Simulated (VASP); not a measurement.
# LaFeAsO with optB86b-vdW + U: from relaxation to properties, part 10 of 11

Aim: relax LaFeAsO with optB86b-vdW + U, compute its properties on that cell and hold them against experiment. The start is a cell from a database of measured crystal structures.

VASP 6.6.1; optB86b-vdW, DFT+U (Fe d 5 eV), spin-polarised from a ferromagnetic start; plane waves and PAW (La, Fe, As, O).

Still holding for the runs below: The magnetic state follows from one typed start and may not be the lowest. Spin-orbit coupling is off here; with elements this heavy it splits and shifts levels by tenths of an eV or more.

So far. Step 13 (Volume scan with optB86b-vdW + U (run 7)): The pressure falls from -3.39 to -4.86 GPa. The parabola predicted -4.75 GPa, +0.11 GPa off. Step 15 (Fit for optB86b-vdW + U): The fitted volume lies +0.06 % from the relaxed one. The atoms bear forces along the scan, since they were held; freeing them would lower the modulus. The relaxed cell has a = 4.075, c = 9.221 Å (conventional setting).

**16. Independent-particle dielectric function (optB86b-vdW + U)**

This step: optB86b-vdW, DFT+U (Fe d 5 eV), spin-polarised from a ferromagnetic start; plane waves and PAW (La, Fe, As, O) (VASP 6.6.1).

LOPTICS sums transitions from filled to empty bands. The mesh is finer than in the run before. NBANDS is raised for it.

INCAR reads:

```
SYSTEM = LaFeAsO
PREC = Accurate
ENCUT = 520
EDIFF = 1E-06
NELM = 150
ISMEAR = 0
SIGMA = 0.05
LREAL = .FALSE.
ALGO = Normal
GGA = MK
AGGAC = 0
LUSE_VDW = .TRUE.
PARAM1 = 0.1234
PARAM2 = 1
LASPH = .TRUE.
NBANDS = 94
ISPIN = 2
MAGMOM = 0.015 0.015 3.584 3.584 0.013 0.013 0.007 0.007
LDAU = .TRUE.
LDAUTYPE = 2
LDAUL = -1 2 -1 -1
LDAUU = 0 5 0 0
LDAUJ = 0 0 0 0
LDAUPRINT = 1
LMAXMIX = 6
AMIX = 0.2
BMIX = 1E-04
AMIX_MAG = 0.8
BMIX_MAG = 1E-04
LORBIT = 11
LWAVE = .FALSE.
LCHARG = .FALSE.
KPAR = 4
LOPTICS = .TRUE.
NEDOS = 1500
CSHIFT = 0.1
```

POSCAR reads:

```
LaFeAsO
1.0
    4.0754417468      0.0000000000      0.0000000000
    0.0000000000      4.0754417468      0.0000000000
    0.0000000000      0.0000000000      9.2213156343
La Fe As O
2 2 2 2
Direct
    0.5000000000      0.0000000000      0.1319873081
    0.0000000000      0.5000000000      0.8680126919
    0.0000000000      0.0000000000      0.5000000000
    0.5000000000      0.5000000000      0.5000000000
    0.5000000000      0.0000000000      0.6750568421
    0.0000000000      0.5000000000      0.3249431579
    0.0000000000      0.0000000000      0.0000000000
    0.5000000000      0.5000000000      0.0000000000
```

KPOINTS reads:

```
Automatic mesh
0
Gamma
8 8 4
0 0 0
```

The projector-augmented-wave data sets are La, Fe, As and O (PBE family, release 64).

On the command line:

```console
$ mpirun -np 4 vasp_std
```

The log of the run:

```text
[... set-up lines as in an earlier step ...]
 entering main loop
       N       E                     dE             d eps       ncg     rms          rms(c)
DAV:   1     0.588633297087E+03    0.58863E+03   -0.18294E+04 23064   0.868E+02
DAV:   2     0.699026966252E+02   -0.51873E+03   -0.40293E+03 17472   0.208E+02
DAV:   3    -0.391794095827E+02   -0.10908E+03   -0.97654E+02 17850   0.952E+01
DAV:   4    -0.492436377933E+02   -0.10064E+02   -0.95808E+01 21596   0.284E+01
DAV:   5    -0.499343955391E+02   -0.69076E+00   -0.67353E+00 29240   0.631E+00    0.274E+01
DAV:   6    -0.562455526547E+02   -0.63112E+01   -0.30604E+01 27302   0.436E+01    0.580E+01
DAV:   7    -0.400751315722E+02    0.16170E+02   -0.12699E+02 26986   0.380E+01    0.152E+01
DAV:   8    -0.392304728944E+02    0.84466E+00   -0.11701E+00 25338   0.456E+00    0.118E+01
DAV:   9    -0.385319509130E+02    0.69852E+00   -0.33717E+00 29034   0.155E+01    0.772E+00
DAV:  10    -0.386624480075E+02   -0.13050E+00   -0.13436E+00 24864   0.350E+00    0.744E+00
DAV:  11    -0.387199247535E+02   -0.57477E-01   -0.10590E+00 28496   0.604E+00    0.359E+00
DAV:  12    -0.389499483783E+02   -0.23002E+00   -0.41528E-01 25352   0.216E+00    0.248E+00
DAV:  13    -0.390175351999E+02   -0.67587E-01   -0.15765E-01 26674   0.164E+00    0.145E+00
DAV:  14    -0.390539422566E+02   -0.36407E-01   -0.59787E-02 27324   0.145E+00    0.820E-01
DAV:  15    -0.390937113062E+02   -0.39769E-01   -0.43349E-02 29492   0.766E-01    0.714E-01
DAV:  16    -0.391087869591E+02   -0.15076E-01   -0.26602E-02 25776   0.685E-01    0.917E-01
DAV:  17    -0.390984894558E+02    0.10298E-01   -0.10729E-02 27250   0.945E-01    0.412E-01
DAV:  18    -0.390979074961E+02    0.58196E-03   -0.65537E-03 28490   0.455E-01    0.117E-01
DAV:  19    -0.390980678239E+02   -0.16033E-03   -0.11425E-03 27954   0.123E-01    0.933E-02
DAV:  20    -0.390981886580E+02   -0.12083E-03   -0.75012E-04 26124   0.181E-01    0.102E-01
DAV:  21    -0.390981583583E+02    0.30300E-04   -0.16202E-04 26932   0.801E-02    0.433E-02
DAV:  22    -0.390981338495E+02    0.24509E-04   -0.41791E-05 29952   0.546E-02    0.970E-03
DAV:  23    -0.390981354472E+02   -0.15978E-05   -0.19780E-05 24548   0.132E-02    0.467E-03
DAV:  24    -0.390981351981E+02    0.24911E-06   -0.12718E-06 14590   0.402E-03
   1 F= -.39098135E+02 E0= -.39097357E+02  d E =-.155559E-02  mag=     7.5904
 optical routines
 imaginary and real dielectric function
 recalculating local potential from charge density
 direction            1
 direction            2
 direction            3
```

It took 8.7 min on 4 MPI ranks of AMD EPYC 9R45, shared host; peak memory 8 GiB.

OUTCAR, selected parts (step 16):

```text
   k-points           NKPTS =     45   k-points in BZ     NKDIM =     45   number of bands    NBANDS=     94

   NELECT =      60.0000    total number of electrons

atom =   3  type =  2  l = 2

 onsite density matrix

spin component  1

  0.9540 -0.0000  0.0000  0.0000 -0.0000
 -0.0000  0.9599  0.0000  0.0000  0.0000
  0.0000  0.0000  0.9623  0.0000 -0.0000
  0.0000  0.0000  0.0000  0.9599 -0.0000
 -0.0000  0.0000 -0.0000 -0.0000  0.9580

spin component  2

  0.9043  0.0000  0.0000 -0.0000  0.0000
  0.0000  0.1256  0.0000  0.0000 -0.0000
  0.0000  0.0000  0.0591 -0.0000  0.0000
 -0.0000  0.0000 -0.0000  0.1256  0.0000
  0.0000 -0.0000  0.0000  0.0000  0.0595

 occupancies and eigenvectors

  o =  0.0591  v =  0.0000  0.0000  0.0000  0.0000  0.0000  0.0000 -0.0000 -1.0000 -0.0000  0.0000      0.0000  0.0000  0.0000  0.0000  0.0000  0.0000  0.0000  0.0000  0.0000  0.0000
  o =  0.0595  v =  0.0000  0.0000  0.0000  0.0000  0.0000  0.0000 -0.0000 -0.0000 -0.0000 -1.0000      0.0000  0.0000  0.0000  0.0000  0.0000  0.0000  0.0000  0.0000  0.0000  0.0000
  o =  0.1256  v =  0.0000  0.0000  0.0000  0.0000  0.0000  0.0000 -0.9937 -0.0000  0.1118  0.0000      0.0000  0.0000  0.0000  0.0000  0.0000  0.0000  0.0000  0.0000  0.0000  0.0000
  o =  0.1256  v =  0.0000  0.0000  0.0000  0.0000  0.0000  0.0000  0.1118 -0.0000  0.9937  0.0000      0.0000  0.0000  0.0000  0.0000  0.0000  0.0000  0.0000  0.0000  0.0000  0.0000
  o =  0.9043  v =  0.0000  0.0000  0.0000  0.0000  0.0000  1.0000  0.0000  0.0000  0.0000  0.0000      0.0000  0.0000  0.0000  0.0000  0.0000  0.0000  0.0000  0.0000  0.0000  0.0000
  o =  0.9540  v =  1.0000  0.0000  0.0000  0.0000  0.0000  0.0000  0.0000  0.0000  0.0000  0.0000      0.0000  0.0000  0.0000  0.0000  0.0000  0.0000  0.0000  0.0000  0.0000  0.0000
  o =  0.9580  v =  0.0000 -0.0000 -0.0000  0.0000 -1.0000  0.0000  0.0000  0.0000  0.0000  0.0000      0.0000  0.0000  0.0000  0.0000  0.0000  0.0000  0.0000  0.0000  0.0000  0.0000
  o =  0.9599  v =  0.0000 -0.9984 -0.0000 -0.0567  0.0000  0.0000  0.0000  0.0000  0.0000  0.0000      0.0000  0.0000  0.0000  0.0000  0.0000  0.0000  0.0000  0.0000  0.0000  0.0000
  o =  0.9599  v =  0.0000  0.0567  0.0000 -0.9984 -0.0000  0.0000  0.0000  0.0000  0.0000  0.0000      0.0000  0.0000  0.0000  0.0000  0.0000  0.0000  0.0000  0.0000  0.0000  0.0000
  o =  0.9623  v =  0.0000 -0.0000  1.0000  0.0000 -0.0000  0.0000  0.0000  0.0000  0.0000  0.0000      0.0000  0.0000  0.0000  0.0000  0.0000  0.0000  0.0000  0.0000  0.0000  0.0000

atom =   4  type =  2  l = 2

 onsite density matrix

spin component  1

  0.9540  0.0000  0.0000  0.0000  0.0000
  0.0000  0.9599  0.0000  0.0000  0.0000
  0.0000  0.0000  0.9623  0.0000 -0.0000
  0.0000  0.0000  0.0000  0.9599  0.0000
  0.0000  0.0000 -0.0000  0.0000  0.9580

spin component  2

  0.9043 -0.0000  0.0000 -0.0000 -0.0000
 -0.0000  0.1256 -0.0000  0.0000 -0.0000
  0.0000 -0.0000  0.0591  0.0000  0.0000
 -0.0000  0.0000  0.0000  0.1256  0.0000
 -0.0000 -0.0000  0.0000  0.0000  0.0595

 occupancies and eigenvectors

  o =  0.0591  v =  0.0000  0.0000  0.0000  0.0000  0.0000  0.0000 -0.0000 -1.0000 -0.0000  0.0000      0.0000  0.0000  0.0000  0.0000  0.0000  0.0000  0.0000  0.0000  0.0000  0.0000
  o =  0.0595  v =  0.0000  0.0000  0.0000  0.0000  0.0000  0.0000  0.0000 -0.0000  0.0000 -1.0000      0.0000  0.0000  0.0000  0.0000  0.0000  0.0000  0.0000  0.0000  0.0000  0.0000
  o =  0.1256  v =  0.0000  0.0000  0.0000  0.0000  0.0000  0.0000 -0.9999  0.0000  0.0138 -0.0000      0.0000  0.0000  0.0000  0.0000  0.0000  0.0000  0.0000  0.0000  0.0000  0.0000
  o =  0.1256  v =  0.0000  0.0000  0.0000  0.0000  0.0000  0.0000 -0.0138  0.0000 -0.9999 -0.0000      0.0000  0.0000  0.0000  0.0000  0.0000  0.0000  0.0000  0.0000  0.0000  0.0000
  o =  0.9043  v =  0.0000  0.0000  0.0000  0.0000  0.0000  1.0000  0.0000  0.0000  0.0000  0.0000      0.0000  0.0000  0.0000  0.0000  0.0000  0.0000  0.0000  0.0000  0.0000  0.0000
  o =  0.9540  v =  1.0000  0.0000  0.0000  0.0000  0.0000  0.0000  0.0000  0.0000  0.0000  0.0000      0.0000  0.0000  0.0000  0.0000  0.0000  0.0000  0.0000  0.0000  0.0000  0.0000
  o =  0.9580  v =  0.0000  0.0000  0.0000  0.0000  1.0000  0.0000  0.0000  0.0000  0.0000  0.0000      0.0000  0.0000  0.0000  0.0000  0.0000  0.0000  0.0000  0.0000  0.0000  0.0000
  o =  0.9599  v =  0.0000  0.9922 -0.0000  0.1243 -0.0000  0.0000  0.0000  0.0000  0.0000  0.0000      0.0000  0.0000  0.0000  0.0000  0.0000  0.0000  0.0000  0.0000  0.0000  0.0000
  o =  0.9599  v =  0.0000  0.1243 -0.0000 -0.9922 -0.0000  0.0000  0.0000  0.0000  0.0000  0.0000      0.0000  0.0000  0.0000  0.0000  0.0000  0.0000  0.0000  0.0000  0.0000  0.0000
  o =  0.9623  v =  0.0000  0.0000  1.0000 -0.0000 -0.0000  0.0000  0.0000  0.0000  0.0000  0.0000      0.0000  0.0000  0.0000  0.0000  0.0000  0.0000  0.0000  0.0000  0.0000  0.0000

 E-fermi :   6.1609

 spin component 1
 k-point     1 :       0.0000    0.0000    0.0000
  band No.  band energies     occupation
    ...
     28       3.3402      1.00000
     29       3.3402      1.00000
     30       4.7804      1.00000
     31       4.7804      1.00000
     32       5.9947      1.00000
     33       6.6032      0.00000
     34       6.6032      0.00000
     35       7.8689      0.00000
     36       8.1527      0.00000
     37       8.4522      0.00000
    ...

 k-point     2 :       0.1250    0.0000    0.0000
  band No.  band energies     occupation
    ...
     29       3.5262      1.00000
     30       4.0844      1.00000
     31       4.9095      1.00000
     32       5.8788      1.00000
     33       5.9168      1.00000
     34       6.5708      0.00000
     35       8.0636      0.00000
     36       8.5567      0.00000
     37       8.6399      0.00000
     38       9.0646      0.00000
    ...

  Total        0.1632790      0.1632790      0.0745293      0.0000000     -0.0000000      0.0000000
  in kB        1.7080424      1.7080424      0.7796421      0.0000000     -0.0000000      0.0000000
  external PRESSURE =       1.3985756 kB  Pullay stress =       0.0000000 kB

 POSITION                                       TOTAL-FORCE (eV/Angst)
 -----------------------------------------------------------------------------------
      2.03772      0.00000      1.21710        -0.000000      0.000000      0.001642
      0.00000      2.03772      8.00422         0.000000      0.000000     -0.001642
      0.00000      0.00000      4.61066         0.000000     -0.000000      0.000000
      2.03772      2.03772      4.61066         0.000000      0.000000      0.000000
      2.03772      0.00000      6.22491         0.000000      0.000000      0.008099
      0.00000      2.03772      2.99640         0.000000      0.000000     -0.008099
      0.00000      0.00000      0.00000         0.000000      0.000000      0.000000
      2.03772      2.03772      0.00000         0.000000     -0.000000      0.000000
 -----------------------------------------------------------------------------------
    total drift:                                0.000000      0.000000     -0.000000

  FREE ENERGIE OF THE ION-ELECTRON SYSTEM (eV)
  ---------------------------------------------------
  free  energy   TOTEN  =       -39.0981351981 eV

  energy  without entropy=      -39.0965796128  energy(sigma->0) =      -39.09735741

Total vdW correction in eV:     10.0603261

Total vdW correction in eV:     10.0603261

 plasma frequency squared (from intraband transitions) (eV^2)
  --------------------------------------------------------------------------------------
       1.658       0.000       0.000
       0.000       1.658      -0.000
       0.000       0.000       0.152

 magnetization (x)
# of ion       s       p       d       f       tot
--------------------------------------------------
    1        0.001  -0.000   0.006   0.010   0.017
    2        0.001  -0.000   0.006   0.010   0.017
    3        0.035   0.046   3.515   0.000   3.597
    4        0.035   0.046   3.515   0.000   3.597
    5        0.006   0.013   0.003   0.000   0.022
    6        0.006   0.013   0.003   0.000   0.022
    7        0.001   0.007   0.000   0.000   0.008
    8        0.001   0.007   0.000   0.000   0.008
--------------------------------------------------
tot          0.084   0.133   7.049   0.020   7.287

[... 8 parts as in an earlier step ...]

[... 13 further parts left out ...]
```

These are independent-particle spectra without excitons or local fields, and fine structure depends on the mesh and on CSHIFT. The intraband (Drude) part is not in this spectrum.

Numbers from this step:

```
SCF cycles                                        : 24
bands                                             : 94
irreducible k-points                              : 45
free energy (TOTEN)                               : -39.10 eV
energy at zero smearing                           : -39.10 eV
Fermi energy                                      : 6.161 eV
pressure                                          : 0.1399 GPa
moment of the cell, from the last line of the log : 7.590 μB
```

The imaginary dielectric function has structure finer than the step of the table below, so its rows give means over 1 eV, whole bins alone (the curve runs from 0 to 25.0 eV). Peaks (eV: height): xx 0.3: 2.57, 3.1: 11.2; zz 3.4: 13.2, 4.7: 9.78.

The imaginary dielectric function by photon energy; means over each step:

```csv
photon energy (eV),xx,zz
1,1.21,1.25
2,4.10,3.21
3,9.19,8.65
4,9.04,8.62
5,8.44,8.89
6,7.02,8.06
7,5.44,5.46
8,4.09,3.37
9,4.20,3.51
10,3.09,2.81
11,1.66,1.60
12,1.02,0.874
13,0.726,0.809
14,0.633,0.679
15,0.548,0.540
16,0.644,0.688
17,0.793,0.833
18,1.07,1.45
19,1.22,1.55
20,1.37,1.57
21,1.53,1.50
22,1.29,1.39
23,1.05,0.774
24,0.571,0.489
```

Real dielectric function against photon energy:

```csv
photon energy (eV),xx,zz
0,12.1,10.2
1,10.3,10.1
2,10.9,10.7
3,10.6,12.3
4,4.97,4.53
5,1.75,2.43
6,0.255,-0.196
7,-0.408,-1.80
8,-0.261,-1.08
9,-0.615,-0.711
10,-2.07,-1.53
11,-1.35,-1.30
12,-0.836,-0.553
13,-0.301,-0.0545
14,0.0477,0.153
15,0.373,0.512
16,0.591,0.801
17,0.927,1.18
18,0.949,0.967
19,0.698,0.694
20,0.701,0.181
21,0.466,0.315
22,-0.0768,-0.540
23,-0.277,-0.261
24,-0.272,-0.202
```

(Continued in part 11 of 11.)

[Lines on the potential files, build, host, timing and source positions are cut from VASP's logs without a mark.]

[Logs are printed without paths, hosts, clocks, repeated set-up lines and the standing remarks that a program may print on its own settings, such as how far it seeks lower states.]

[Hosts, paths, dates, database ids (printed as entryN), source tags and the programs' standing remarks are cut or masked in the printed files.]

[A measured line is paired with the nearest computed mode of its activity, which favours agreement.]

[In band tables of VASP the shares of atoms and orbitals are scaled to a sum of 1 inside the atoms' spheres.]
